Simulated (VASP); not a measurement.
All values below come from PBE GGA + U (Dudarev), VASP's PBE PAW potentials (set 64) (plane waves; VASP).

VASP ran on this input.

File KPOINTS:
```
Automatic mesh
0
Gamma
4 4 4
0 0 0
```

**POSCAR**
```
V2O3
1
    2.4248290000     1.3999760000     4.4125070000
   -2.4248290000     1.3999760000     4.4125070000
    0.0000000000    -2.7999510000     4.4125070000
V O
4 6
Direct
  0.3521600000   0.3521600000   0.3521600000
  0.1478400000   0.1478400000   0.1478400000
  0.6478400000   0.6478400000   0.6478400000
  0.8521600000   0.8521600000   0.8521600000
  0.5561000000   0.9439000000   0.2500000000
  0.2500000000   0.5561000000   0.9439000000
  0.9439000000   0.2500000000   0.5561000000
  0.4439000000   0.0561000000   0.7500000000
  0.7500000000   0.4439000000   0.0561000000
  0.0561000000   0.7500000000   0.4439000000
```

### INCAR
```
ALGO  =  Normal
EDIFF  =  1E-6
ENCUT  =  280
GGA  =  PE
ISIF  =  2
ISMEAR  =  0
ISPIN  =  2
LASPH  =  T
LCHARG  =  F
LDAU  =  T
LDAUJ  =  0 0
LDAUL  =  2 -1
LDAUTYPE  =  2
LDAUU  =  3.25 0
LMAXMIX  =  4
LORBIT  =  11
LREAL  =  F
LWAVE  =  F
MAGMOM  =  2.0 2.0 2.0 2.0 0.0 0.0 0.0 0.0 0.0 0.0
NELM  =  100
PREC  =  Accurate
SIGMA  =  0.05
SYSTEM  =  V2O3
```

POTCAR, in this order: V_sv O (PBE.64 set). Program: vasp_std.

The resulting files:

File OSZICAR:
```
       N       E                     dE             d eps       ncg     rms          rms(c)
DAV:   1     0.970434303944E+03    0.97043E+03   -0.36902E+04  3112   0.117E+03
DAV:   2    -0.101150917499E+02   -0.98055E+03   -0.93983E+03  3296   0.458E+02
DAV:   3    -0.895004683038E+02   -0.79385E+02   -0.77989E+02  3344   0.140E+02
DAV:   4    -0.913475527783E+02   -0.18471E+01   -0.18027E+01  3568   0.200E+01
DAV:   5    -0.913744616062E+02   -0.26909E-01   -0.26852E-01  3320   0.243E+00    0.623E+01
DAV:   6    -0.767088498860E+02    0.14666E+02   -0.11131E+02  3520   0.635E+01    0.251E+01
DAV:   7    -0.778103405471E+02   -0.11015E+01   -0.11911E+01  3584   0.224E+01    0.202E+01
DAV:   8    -0.783063376577E+02   -0.49600E+00   -0.14298E+00  3416   0.715E+00    0.859E+00
DAV:   9    -0.785273111326E+02   -0.22097E+00   -0.52839E-01  3504   0.456E+00    0.250E+00
DAV:  10    -0.785677925968E+02   -0.40481E-01   -0.53758E-02  3424   0.141E+00    0.895E-01
DAV:  11    -0.785834285304E+02   -0.15636E-01   -0.89717E-03  3264   0.504E-01    0.484E-01
DAV:  12    -0.785908919341E+02   -0.74634E-02   -0.62140E-03  3456   0.420E-01    0.247E-01
DAV:  13    -0.785913202360E+02   -0.42830E-03   -0.86420E-04  3104   0.180E-01    0.666E-02
DAV:  14    -0.785913509953E+02   -0.30759E-04   -0.11537E-04  3520   0.567E-02    0.374E-02
DAV:  15    -0.785913588504E+02   -0.78550E-05   -0.17073E-05  3448   0.265E-02    0.162E-02
DAV:  16    -0.785913631905E+02   -0.43401E-05   -0.18034E-06  2184   0.825E-03    0.886E-03
DAV:  17    -0.785913640214E+02   -0.83095E-06   -0.84617E-07  1968   0.577E-03
   1 F= -.78591364E+02 E0= -.78591144E+02  d E =-.440774E-03  mag=     8.0001
```

**OUTCAR**
```
------------------------ aborting loop because EDIFF is reached ----------------------------------------
  FORCE on cell =-STRESS in cart. coord.  units (eV):
  Direction    XX          YY          ZZ          XY          YZ          ZX
  --------------------------------------------------------------------------------------
  Total       -9.6711383     -9.6711382    -11.5150575     -0.0000000     -0.0000009      0.0000000
  in kB     -172.4050224   -172.4050202   -205.2761205     -0.0000000     -0.0000155      0.0000000
  external PRESSURE =    -183.3620544 kB  Pullay stress =       0.0000000 kB
  volume of cell :       89.87
      direct lattice vectors                 reciprocal lattice vectors
     2.424829000  1.399976000  4.412507000     0.206200107  0.119049688  0.075542836
    -2.424829000  1.399976000  4.412507000    -0.206200107  0.119049688  0.075542836
     0.000000000 -2.799951000  4.412507000     0.000000000 -0.238099376  0.075542863
  FREE ENERGIE OF THE ION-ELECTRON SYSTEM (eV)
  ---------------------------------------------------
  free  energy   TOTEN  =       -78.5913640214 eV

  energy  without entropy=      -78.5909232477  energy(sigma->0) =      -78.59114363

 total charge

# of ion       s       p       d       tot
------------------------------------------
    1        2.269   6.328   3.082  11.679
    2        2.269   6.328   3.082  11.679
    3        2.269   6.328   3.082  11.679
    4        2.269   6.328   3.082  11.679
    5        1.697   3.701   0.000   5.397
    6        1.697   3.701   0.000   5.397
    7        1.697   3.701   0.000   5.397
    8        1.697   3.701   0.000   5.397
    9        1.697   3.701   0.000   5.397
   10        1.697   3.701   0.000   5.397
--------------------------------------------------
tot         19.254  47.517  12.329  79.100

 magnetization (x)

# of ion       s       p       d       tot
------------------------------------------
    1        0.020   0.021   1.872   1.913
    2        0.020   0.021   1.872   1.913
    3        0.020   0.021   1.872   1.913
    4        0.020   0.021   1.872   1.913
    5       -0.003  -0.008   0.000  -0.011
    6       -0.003  -0.008   0.000  -0.011
    7       -0.003  -0.008   0.000  -0.011
    8       -0.003  -0.008   0.000  -0.011
    9       -0.003  -0.008   0.000  -0.011
   10       -0.003  -0.008   0.000  -0.011
--------------------------------------------------
tot          0.062   0.034   7.489   7.584
```
(Selected blocks of OUTCAR.)

**OUTCAR**
```
 val. band max:        9.4373207914   @ k =   0.0000   0.0000   0.0000

 cond. band min:       9.4373212001   @ k =   0.0000   0.0000   0.0000


 Fermi energy:         9.4373210050

 spin component 1

 k-point     1 :       0.0000    0.0000    0.0000
  band No.  band energies     occupation
      1     -56.2934      1.00000
      2     -56.2470      1.00000
      3     -56.2354      1.00000
      4     -56.2027      1.00000
      5     -30.6000      1.00000
      6     -30.4766      1.00000
      7     -30.2503      1.00000
      8     -30.2440      1.00000
      9     -30.2440      1.00000
     10     -30.2391      1.00000
     11     -30.1828      1.00000
     12     -30.1828      1.00000
     13     -30.0172      1.00000
     14     -30.0172      1.00000
     15     -29.9652      1.00000
     16     -29.9652      1.00000
     17     -12.1387      1.00000
     18     -10.4950      1.00000
     19     -10.4950      1.00000
     20     -10.1613      1.00000
     21     -10.1050      1.00000
     22     -10.1050      1.00000
     23       0.9089      1.00000
     24       1.2019      1.00000
     25       1.2019      1.00000
     26       2.0060      1.00000
     27       2.0060      1.00000
     28       2.0800      1.00000
     29       2.7732      1.00000
     30       2.7732      1.00000
     31       3.0993      1.00000
     32       3.4069      1.00000
     33       3.4069      1.00000
     34       3.8110      1.00000
     35       4.7436      1.00000
     36       4.7436      1.00000
     37       4.8707      1.00000
     38       5.6555      1.00000
     39       5.6555      1.00000
     40       5.8255      1.00000
     41       7.5477      1.00000
     42       7.5477      1.00000
     43       7.7552      1.00000
     44       7.7552      1.00000
     45       8.1333      1.00000
     46       8.1333      1.00000
     47       9.2582      1.00000
     48       9.4373      0.50000
     49       9.4373      0.50000
...
```

At this cut-off the stress carries a Pulay error, which pulls relaxed volumes low. The moments were started parallel, and other spin orders were not tried in this run.

The structure was generated: V2O3 was put into an ordered model structure, which need not be its known phase. The cell was not relaxed at this level. The k-mesh is coarse (spacing up to 0.39 per Å, 2π included), so the numbers may not be converged in it. The run is one of a series of settings (ENCUT = 280 against the base run), some of them coarse on purpose. A gapless solution with U can be a metastable orbital state.
